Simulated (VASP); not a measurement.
Input:

```
CELL_PARAMETERS angstrom
      0.00000     2.69927     2.69927
      2.69927     0.00000     2.69927
      2.69927     2.69927     0.00000
ATOMIC_POSITIONS crystal
  Cd 0.00000 0.00000 0.00000
  F  0.25000 0.25000 0.25000
  F  0.75000 0.75000 0.75000
```

Computed with PBEsol GGA, VASP's PBE PAW potentials (set 64) (plane waves; VASP 6.6.1). Numerical set-up: 600 eV cut-off, 10×10×10 Γ-centred mesh, Gaussian smearing of 0.050 eV, potentials Cd F.

Each row applies one change to this cell, which was relaxed at other settings and keeps the small stress of the first row; at a fixed cut-off the stress holds a Pulay part, so it need not integrate to ΔE exactly. Stress is in GPa, positive when the cell is compressed; gaps are those on the k-mesh, and 0.00 means metallic.

```csv
change,ΔE (meV/atom),σxx,σyy,σzz,"largest shear component, with its sign (GPa)",largest force (eV/Å),gap (eV)
none,0.0,-0.27,-0.27,-0.27,0.00,0.000,2.89
shear strain γ_xy = +0.5 % with the ions relaxed,0.0,-0.27,-0.27,-0.27,-0.11,0.000,2.89
shear strain γ_xy = -0.5 % with the ions relaxed,0.0,-0.27,-0.27,-0.27,0.11,0.000,2.89
shear strain γ_xy = +1.0 % with the ions relaxed,0.1,-0.27,-0.27,-0.27,-0.21,0.000,2.89
shear strain γ_xy = -1.0 % with the ions relaxed,0.1,-0.27,-0.27,-0.27,0.21,0.000,2.89
shear strain γ_xy = +1.5 % with the ions relaxed,0.2,-0.26,-0.26,-0.26,-0.32,0.000,2.89
shear strain γ_xy = -1.5 % with the ions relaxed,0.2,-0.26,-0.26,-0.26,0.32,0.000,2.89
shear strain γ_xy = +2.0 % with the ions relaxed,0.4,-0.25,-0.25,-0.25,-0.43,0.000,2.89
shear strain γ_xy = -2.0 % with the ions relaxed,0.4,-0.25,-0.25,-0.25,0.43,0.000,2.89
shear strain γ_xy = +2.5 % with the ions relaxed,0.5,-0.23,-0.23,-0.23,-0.54,0.000,2.89
shear strain γ_xy = -2.5 % with the ions relaxed,0.6,-0.23,-0.23,-0.23,0.54,0.000,2.89
shear strain γ_xy = +3.0 % with the ions relaxed,0.8,-0.21,-0.21,-0.21,-0.65,0.000,2.89
shear strain γ_xy = -3.0 % with the ions relaxed,0.8,-0.21,-0.21,-0.21,0.64,0.000,2.89
```

Failed runs are left out, and for metals the shear rows, which the mesh's noise covers.

The compound is CdF2 in the fluorite structure.
